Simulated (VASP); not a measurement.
OSZICAR of a VASP run on Hf32O63:

**OSZICAR**
```
       N       E                     dE             d eps       ncg     rms          rms(c)
DAV:   1    -0.116976857135E+04   -0.11698E+04   -0.41517E+01   616   0.115E+01    0.268E+01
DAV:   2    -0.116972471780E+04    0.43854E-01   -0.17880E+00   864   0.213E+00    0.219E+01
DAV:   3    -0.116960432779E+04    0.12039E+00   -0.43145E-01   648   0.941E-01    0.144E+01
DAV:   4    -0.116958078345E+04    0.23544E-01   -0.47101E-02   688   0.381E-01    0.892E+00
DAV:   5    -0.116957199959E+04    0.87839E-02   -0.12549E-02   712   0.224E-01    0.545E+00
DAV:   6    -0.116957027226E+04    0.17273E-02   -0.31466E-03   680   0.110E-01    0.334E+00
DAV:   7    -0.116956989934E+04    0.37292E-03   -0.77225E-04   768   0.502E-02    0.205E+00
DAV:   8    -0.116956990058E+04   -0.12470E-05   -0.27880E-04   720   0.333E-02    0.126E+00
DAV:   9    -0.116956995688E+04   -0.56299E-04   -0.52120E-05   680   0.155E-02    0.770E-01
DAV:  10    -0.116957000328E+04   -0.46396E-04   -0.15837E-05   432   0.958E-03    0.465E-01
DAV:  11    -0.116957003549E+04   -0.32209E-04   -0.88019E-06   392   0.607E-03    0.283E-01
DAV:  12    -0.116957005575E+04   -0.20259E-04   -0.24352E-06   400   0.336E-03    0.173E-01
DAV:  13    -0.116957006824E+04   -0.12494E-04   -0.15525E-06   384   0.271E-03    0.106E-01
DAV:  14    -0.116957007582E+04   -0.75823E-05   -0.61200E-07   352   0.165E-03
   1 F= -.11695701E+04 E0= -.11695701E+04  d E =-.151341E-11
```

**Question.** Which electronic solver shows in the log?

**Answer.** It is blocked Davidson (ALGO = Normal, or the opening steps of other solvers). The INCAR had ALGO = Normal.

**Question.** Can the final energy be trusted as converged?

**Answer.** The calculation finished and met its thresholds. It stopped with EDIFF = 1E-5, NELM = 50 (HSE06 screened hybrid, plane waves, VASP's PBE PAW potentials (set 64)).  The cell is charged, with a uniform compensating background. The supercell is sampled at Γ alone, which is coarse: total energies, pressure and levels can be off, energies of defects by several tenths of an eV.

The cell is a supercell of monoclinic HfO2 (P2_1/c), the stable phase at ambient conditions, with one oxygen vacancy in charge state +2. The cell's shape comes from a PBE relaxation. The run is not spin-polarised, so no state with unpaired spins was tried.
